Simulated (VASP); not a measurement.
Calculation: PBE GGA, VASP's PBE PAW potentials (set 64) (plane waves; VASP 6.6.1).

Input for VASP

INCAR:
```
SYSTEM  =  Na2S
PREC  =  Accurate; ENCUT  =  400; LREAL  =  F
LASPH  =  T; NBANDS  =  42
EDIFF  =  1E-7; NELM  =  100; ALGO  =  Normal
ISMEAR  =  0; SIGMA  =  0.01
GGA  =  PE
LWAVE  =  F; LCHARG  =  F; NEDOS  =  1001
LOPTICS  =  T; CSHIFT  =  0.1
```

### POSCAR
```
Na2S
1
   -0.0000000000     3.2744410634     3.2744410634
    3.2744410634    -0.0000000000     3.2744410634
    3.2744410634     3.2744410634     0.0000000000
Na S
2 1
Direct
  0.2500000000   0.2500000000   0.2500000000
  0.7500000000   0.7500000000   0.7500000000
  0.0000000000   0.0000000000   1.0000000000
```

**KPOINTS**
```
Automatic mesh
0
Gamma
8 8 8
0 0 0
```

POTCAR, in this order: Na_pv S (PBE.64 set). Program: vasp_std.

The run wrote:

File OSZICAR:
```
       N       E                     dE             d eps       ncg     rms          rms(c)
DAV:   1     0.180641938929E+03    0.18064E+03   -0.67434E+03  2562   0.421E+02
DAV:   2     0.539821585156E+01   -0.17524E+03   -0.16078E+03  2492   0.174E+02
DAV:   3    -0.105446839830E+02   -0.15943E+02   -0.15725E+02  2928   0.479E+01
DAV:   4    -0.108244749921E+02   -0.27979E+00   -0.27947E+00  2878   0.683E+00
DAV:   5    -0.108267084924E+02   -0.22335E-02   -0.22333E-02  2888   0.608E-01    0.369E+00
DAV:   6    -0.100139382429E+02    0.81277E+00   -0.66287E-01  3850   0.221E+00    0.283E+00
DAV:   7    -0.996538013157E+01    0.48558E-01   -0.16052E-01  3062   0.903E-01    0.193E+00
DAV:   8    -0.997435717883E+01   -0.89770E-02   -0.18957E-02  2682   0.450E-01    0.577E-01
DAV:   9    -0.997371099516E+01    0.64618E-03   -0.18907E-03  3338   0.153E-01    0.232E-01
DAV:  10    -0.997517461523E+01   -0.14636E-02   -0.82055E-04  2696   0.745E-02    0.138E-01
DAV:  11    -0.997518514955E+01   -0.10534E-04   -0.28366E-05  2956   0.262E-02    0.294E-02
DAV:  12    -0.997521086226E+01   -0.25713E-04   -0.23645E-05  2704   0.134E-02    0.297E-02
DAV:  13    -0.997521028938E+01    0.57288E-06   -0.15702E-06  2754   0.486E-03    0.136E-02
DAV:  14    -0.997520981229E+01    0.47708E-06   -0.16619E-07  2920   0.117E-03    0.490E-04
DAV:  15    -0.997520985013E+01   -0.37841E-07   -0.36236E-09  2314   0.195E-04
   1 F= -.99752099E+01 E0= -.99752099E+01  d E =-.952683E-13
 imaginary and real dielectric function
```

**OUTCAR**
```
------------------------ aborting loop because EDIFF is reached ----------------------------------------
  FORCE on cell =-STRESS in cart. coord.  units (eV):
  Direction    XX          YY          ZZ          XY          YZ          ZX
  --------------------------------------------------------------------------------------
  Total        0.0388236      0.0388236      0.0388236      0.0000000      0.0000000      0.0000000
  in kB        0.8858590      0.8858590      0.8858590      0.0000000      0.0000000      0.0000000
  external PRESSURE =       0.8858590 kB  Pullay stress =       0.0000000 kB
  volume of cell :       70.22
      direct lattice vectors                 reciprocal lattice vectors
     0.000000000  3.274441063  3.274441063    -0.152697816  0.152697816  0.152697816
     3.274441063  0.000000000  3.274441063     0.152697816 -0.152697816  0.152697816
     3.274441063  3.274441063  0.000000000     0.152697816  0.152697816 -0.152697816
 POSITION                                       TOTAL-FORCE (eV/Angst)
 -----------------------------------------------------------------------------------
      1.63722      1.63722      1.63722        -0.000000     -0.000000      0.000000
      4.91166      4.91166      4.91166         0.000000      0.000000     -0.000000
      0.00000      0.00000      0.00000        -0.000000     -0.000000     -0.000000
 -----------------------------------------------------------------------------------
    total drift:                                0.000000     -0.000000      0.000000
  FREE ENERGIE OF THE ION-ELECTRON SYSTEM (eV)
  ---------------------------------------------------
  free  energy   TOTEN  =        -9.9752098501 eV

  energy  without entropy=       -9.9752098501  energy(sigma->0) =       -9.97520985

 plasma frequency squared (from intraband transitions) (eV^2)
  --------------------------------------------------------------------------------------
       0.000       0.000       0.000
       0.000       0.000       0.000
       0.000       0.000       0.000

 plasma frequency squared (from interband transitions, int dw w eps(2)(w)) (eV^2)
  --------------------------------------------------------------------------------------
     191.287       0.000      -0.000       0.000      -0.000      -0.000
      -0.000      -0.000     191.287       0.000      -0.000       0.000
      -0.000       0.000      -0.000      -0.000     191.287       0.000
```
(Selected blocks of OUTCAR.)

The dielectric response may not be converged in the k-mesh; for small gaps it tends to come out too large.

The compound is Na2S in the antifluorite structure. It was relaxed first.
